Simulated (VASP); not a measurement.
# BiO (P6mm) in VASP: single point with PBE

Aim: the single point of BiO with PBE.

All numbers are computed with VASP 6.6.1; they aren't measurements. Logs are shortened: lines on timing, memory, paths and dates and some standing lists are left out, and cuts for length are marked.

### 1 The cell of the first run

The typed cell holds 2 atoms: a = 3.536 Å, b = 3.536 Å, c = 4.298 Å, α = 90.00°, β = 90.00°, γ = 120.00°.

The cell was generated, and may not be a known phase.

### 2 Single point, PBE

File INCAR:

```
SYSTEM = BiO
ALGO = Normal
EDIFF = 1E-6
ENCUT = 600
GGA = PE
GGA_COMPAT = .False.
ISIF = 2
ISMEAR = 0
LASPH = .True.
LCHARG = .True.
LELF = .True.
LREAL = .False.
LVHAR = .True.
LWAVE = .False.
NBANDS = 18
NELM = 120
PREC = Accurate
SIGMA = 0.2
```

File KPOINTS:

```
k-points
0
Gamma
  6 6 5
  0 0 0
```

File POSCAR:

```
BiO
1.0
    3.5359187350      0.0000000029      0.0000000000
   -1.7679593701      3.0621954488      0.0000000000
    0.0000000000      0.0000000000      4.2983365781
Bi O
1 1
Direct
    0.0000000000      0.0000000000      0.5561586264
    0.0000000000      0.0000000000      0.0563137636
```

Potentials or basis: VASP PAW PBE potentials, release 64 (Bi_d, O).

On the command line:

```sh
$ cat potpaw_PBE.64/Bi_d/POTCAR potpaw_PBE.64/O/POTCAR > POTCAR
$ mpirun -np 1 vasp_std > vasp.out
```

OUTCAR:

```text
SYSTEM = BiO
   EDIFF = 1E-6
   ENCUT = 600
   GGA = PE
   ISIF = 2
   ISMEAR = 0
   LASPH = .True.
   LREAL = .False.
   NELM = 120
   PREC = Accurate

 ion  position               nearest neighbor table
   1  0.000  0.000  0.556-   2 2.15   2 2.15
   2  0.000  0.000  0.056-   1 2.15   1 2.15

  LATTYP: Found a hexagonal cell.
 ALAT       =     3.5359187350
 C/A-ratio  =     1.2156208613

  Lattice vectors:

 A1 = (   3.5359187350,   0.0000000029,   0.0000000000)
 A2 = (  -1.7679593701,   3.0621954488,   0.0000000000)
 A3 = (   0.0000000000,   0.0000000000,   4.2983365781)

Analysis of symmetry for initial positions (statically):
=====================================================================
 Subroutine PRICEL returns:
 Original cell was already a primitive cell.

 Routine SETGRP: Setting up the symmetry group for a
 hexagonal supercell.

 Subroutine GETGRP returns: Found 12 space group operations
 (whereof 12 operations were pure point group operations)
 out of a pool of 24 trial point group operations.

The static configuration has the point symmetry C_6v.

Analysis of symmetry for dynamics (positions and initial velocities):
=====================================================================
 Subroutine PRICEL returns:
 Original cell was already a primitive cell.

 Routine SETGRP: Setting up the symmetry group for a
 hexagonal supercell.

 Subroutine GETGRP returns: Found 12 space group operations
 (whereof 12 operations were pure point group operations)
 out of a pool of 24 trial point group operations.

The dynamic configuration has the point symmetry C_6v.

 Subroutine INISYM returns: Found 12 space group operations
 (whereof 12 operations are pure point group operations),
 and found     1 'primitive' translations

----------------------------------------------------------------------------------------

                                     Primitive cell

  volume of cell :      46.5410

  direct lattice vectors                    reciprocal lattice vectors
     3.535918735  0.000000003  0.000000000     0.282811929  0.163281544  0.000000000
    -1.767959370  3.062195449  0.000000000    -0.000000000  0.326563087  0.000000000
     0.000000000  0.000000000  4.298336578     0.000000000  0.000000000  0.232648138

  length of vectors
     3.535918735  3.535918735  4.298336578     0.326563087  0.326563087  0.232648138

  position of ions in fractional coordinates (direct lattice)
     0.000000000  0.000000000  0.556158626
     0.000000000  0.000000000  0.056313764

  ion indices of the primitive-cell ions
   primitive index   ion index
                 1           1
                 2           2

----------------------------------------------------------------------------------------

 KPOINTS: k-points

Automatic generation of k-mesh.
 Grid dimensions read from file:
 generate k-points for:    6    6    5

 Generating k-lattice:

  Cartesian coordinates                     Fractional coordinates (reciprocal lattice)
     0.047135322  0.027213591  0.000000000     0.166666667 -0.000000000  0.000000000
    -0.000000000  0.054427181  0.000000000     0.000000000  0.166666667  0.000000000
     0.000000000  0.000000000  0.046529628     0.000000000  0.000000000  0.200000000

  Length of vectors
     0.054427181  0.054427181  0.046529628

  Shift w.r.t. Gamma in fractional coordinates (k-lattice)
     0.000000000  0.000000000  0.000000000

 Subroutine IBZKPT returns following result:
 ===========================================

 Found     21 irreducible k-points:

 Following reciprocal coordinates:
            Coordinates               Weight
  0.000000  0.000000  0.000000      1.000000
  0.166667 -0.000000  0.000000      6.000000
  0.333333 -0.000000  0.000000      6.000000
  0.500000 -0.000000  0.000000      3.000000
  0.166667  0.166667  0.000000      6.000000
  0.333333  0.166667  0.000000     12.000000
[... 13 lines left out ...]
  0.333333  0.166667  0.400000     24.000000
  0.333333  0.333333  0.400000      4.000000
   k-points           NKPTS =     21   k-points in BZ     NKDIM =     21   number of bands    NBANDS=     18
   number of dos      NEDOS =    301   number of ions     NIONS =      2
   total plane-waves  NPLWV =  28224
   dimension x,y,z NGX =    28 NGY =   28 NGZ =   36
   dimension x,y,z NGXF=    56 NGYF=   56 NGZF=   72
   ions per type =               1   1
   NGX,Y,Z   is equivalent  to a cutoff of  13.16, 13.16, 13.92 a.u.
   NGXF,Y,Z  is equivalent  to a cutoff of  26.33, 26.33, 27.85 a.u.
 SYSTEM =  BiO
   PREC   = accura    normal or accurate (medium, high low for compatibility)
   ISTART =      0    job   : 0-new  1-cont  2-samecut
   ICHARG =      2    charge: 1-file 2-atom 10-const
   ISPIN  =      1    spin polarized calculation?
   LNONCOLLINEAR =      F non collinear calculations
   LSORBIT =      F    spin-orbit coupling
   LASPH  =      T    aspherical Exc in radial PAW
   ENCUT  =  600.0 eV  44.10 Ry    6.64 a.u.   7.06  7.06  8.58*2*pi/ulx,y,z
   NELM   =    120;   NELMIN=  2; NELMDL= -5     # of ELM steps
   EDIFF  = 0.1E-05   stopping-criterion for ELM
   LREAL  =      F    real-space projection
   EDIFFG = 0.1E-04   stopping-criterion for IOM
   NSW    =      0    number of steps for IOM
   IBRION =     -1    ionic relax: 0-MD 1-quasi-New 2-CG
   NFREE  =      0    steps in history (QN), initial steepest desc. (CG)
   ISIF   =      2    stress and relaxation
   ISYM   =      2    0-nonsym 1-usesym 2-fastsym
   POTIM  = 0.5000    time-step for ionic-motion
   TEBEG  =    0.0;   TEEND  =   0.0 temperature during run
   PSTRESS=    0.0 pullay stress
   NELECT =      21.0000    total number of electrons
   NUPDOWN=      -1.0000    fix difference up-down
   EMIN   =  10.00;   EMAX   =-10.00  energy-range for DOS
   EFERMI =   0.00;   METHOD = LEGACY
   ISMEAR =     0;   SIGMA  =   0.20  broadening in eV -4-tet -1-fermi 0-gaus
   EFERMI_NEDOS =   21; number of points for ismear=-14 and -15
   IALGO  =     38    algorithm
   IMIX   =      4    mixing-type and parameters
     AMIX     =   0.40;   BMIX     =  1.00
     AMIX_MAG =   1.60;   BMIX_MAG =  1.00
  volume/ion in A,a.u.               =      23.27       157.04
  Fermi-wavevector in a.u.,A,eV,Ry     =   1.255652  2.372839 21.451798  1.576663
  Thomas-Fermi vector in A             =   2.389399
   LORBIT       =      0    0 simple, 1 ext, 2 COOP (PROOUT), +10 PAW based schemes
   GGA     = PE    functional components
   LHFCALC =     F    Hartree Fock is set to
   AEXX    =    0.0000 exact exchange contribution
   IVDW    =     0    specifies the selected vdW correction
   LEPSILON=     F    determine dielectric tensor
   LRPA    =     F    only Hartree local field effects (RPA)
 non-spin polarized calculation
 Gauss-broadening in eV      SIGMA  =   0.20
  energy-cutoff  :      600.00
  volume of cell :       46.54
 maximum number of plane-waves:      1576
   NGX = 15   NGY = 15   NGZ = 17

 number of electron      21.0000001 magnetization

 Free energy of the ion-electron system (eV)
  ---------------------------------------------------
  ext. energy  EPLUGINS =         0.00000000
  ---------------------------------------------------
  free energy    TOTEN  =        -9.41303441 eV

  energy without entropy =       -9.37590505  energy(sigma->0) =       -9.39446973

 E-fermi :   4.1377     XC(G=0):  -9.3148

 val. band max:        4.1327488140   @ k =   0.3333   0.1667   0.0000
 cond. band min:       4.1709202572   @ k =   0.3333  -0.0000   0.4000
 fundamental gap:      0.0381714432
 Fermi energy:         4.1377217902

 k-point     1 :       0.0000    0.0000    0.0000
  band No.  band energies     occupation
      1     -18.7581      2.00000
      2     -18.6533      2.00000
      3     -18.6533      2.00000
      4     -18.3905      2.00000
      5     -18.3905      2.00000
      6     -12.9456      2.00000
[... 10 lines left out ...]
     17      15.4843      0.00000
     18      16.2450      0.00000

 k-point     2 :       0.1667   -0.0000    0.0000
  band No.  band energies     occupation
      1     -18.7440      2.00000
      2     -18.6549      2.00000
      3     -18.6222      2.00000
      4     -18.4038      2.00000
      5     -18.3938      2.00000
      6     -12.8494      2.00000
[... 10 lines left out ...]
     17      17.7119      0.00000
     18      18.2366      0.00000

 k-point     3 :       0.3333   -0.0000    0.0000
  band No.  band energies     occupation
      1     -18.7295      2.00000
      2     -18.6454      2.00000
      3     -18.5592      2.00000
      4     -18.4301      2.00000
      5     -18.4003      2.00000
      6     -12.6514      2.00000
[... 10 lines left out ...]
     17      19.2405      0.00000
     18      19.3937      0.00000

 k-point     4 :       0.5000   -0.0000    0.0000
  band No.  band energies     occupation
      1     -18.7296      2.00000
      2     -18.6337      2.00000
      3     -18.5274      2.00000
      4     -18.4432      2.00000
      5     -18.4036      2.00000
      6     -12.5496      2.00000
[... 312 lines left out ...]
      4     -18.4307      2.00000
      5     -18.4098      2.00000
      6     -12.7709      2.00000
[... 10 lines left out ...]
     17      16.3768      0.00000
     18      18.9896      0.00000

 k-point    20 :       0.3333    0.1667    0.4000
  band No.  band energies     occupation
      1     -18.6491      2.00000
      2     -18.5552      2.00000
      3     -18.4829      2.00000
      4     -18.4467      2.00000
      5     -18.4193      2.00000
      6     -12.6995      2.00000
[... 10 lines left out ...]
     17      19.1518      0.00000
     18      19.5054      0.00000

 k-point    21 :       0.3333    0.3333    0.4000
  band No.  band energies     occupation
      1     -18.5902      2.00000
      2     -18.5902      2.00000
      3     -18.4845      2.00000
      4     -18.4373      2.00000
      5     -18.4373      2.00000
      6     -12.6760      2.00000
[... 10 lines left out ...]
     17      18.8968      0.00000
     18      18.9839      0.00000

------------------------ aborting loop because EDIFF is reached ----------------------------------------

  FORCE on cell =-STRESS in cart. coord.  units (eV):
  Direction    XX          YY          ZZ          XY          YZ          ZX
  --------------------------------------------------------------------------------------
  -------------------------------------------------------------------------------------
  Total       -0.0019209     -0.0019209      0.1124820      0.0000000      0.0000000      0.0000000
  in kB       -0.0661264     -0.0661264      3.8722019      0.0000000      0.0000000      0.0000000
  external PRESSURE =       1.2466497 kB  Pullay stress =       0.0000000 kB

 VOLUME and BASIS-vectors are now :
 -----------------------------------------------------------------------------
  energy-cutoff  :      600.00
  volume of cell :       46.54
      direct lattice vectors                 reciprocal lattice vectors
     3.535918735  0.000000003  0.000000000     0.282811929  0.163281544  0.000000000
    -1.767959370  3.062195449  0.000000000    -0.000000000  0.326563087  0.000000000
     0.000000000  0.000000000  4.298336578     0.000000000  0.000000000  0.232648138

 POSITION                                       TOTAL-FORCE (eV/Angst)
 -----------------------------------------------------------------------------------
      0.00000      0.00000      2.39056         0.000000     -0.000000      0.004256
      0.00000      0.00000      0.24206        -0.000000      0.000000     -0.004256
 -----------------------------------------------------------------------------------
    total drift:                               -0.000000     -0.000000      0.000013

  FREE ENERGIE OF THE ION-ELECTRON SYSTEM (eV)
  ---------------------------------------------------
  free  energy   TOTEN  =        -9.4130344099 eV

  energy  without entropy=       -9.3759050533  energy(sigma->0) =       -9.39446973
```

Run time: 12 s. Hardware: 1 thread of Intel Xeon 8481C, shared host; peak memory 0.18 GiB.

What came out:

- Free energy: -9.4130 eV
- Pressure: 0.1 GPa
- Largest force: 0.004 eV/Å
- Band gap on the k mesh: zero (an odd number of electrons rules out a gap without spin polarisation)

Forces in eV/Å, atoms in the order of the input:
```
Bi   0.000  0.000  0.004
O    0.000  0.000 -0.004
```

Levels at points of the mesh, in eV from the Fermi level:
| k point | band 6 | band 7 | band 8 | band 9 | band 10 | band 11 | band 12 | band 13 | band 14 | band 15 |
| --- | --- | --- | --- | --- | --- | --- | --- | --- | --- | --- |
| (0.00, 0.00, 0.00) | -17.08 | -9.86 | -5.44 | -1.40 | -1.40 | 5.47 | 5.91 | 5.91 | 6.74 | 10.42 |
| (0.50, 0.00, 0.00) | -16.69 | -7.95 | -4.99 | -4.49 | -1.81 | -0.34 | 3.56 | 6.54 | 8.32 | 8.34 |

Caveat: spin-orbit coupling is left out, which moves the levels of the heavy elements; an odd number of electrons without spin polarisation forces a metal; a magnetic or distorted state may lie lower.

The gap in the log of VASP goes by the Fermi energy; the results here count the filled bands.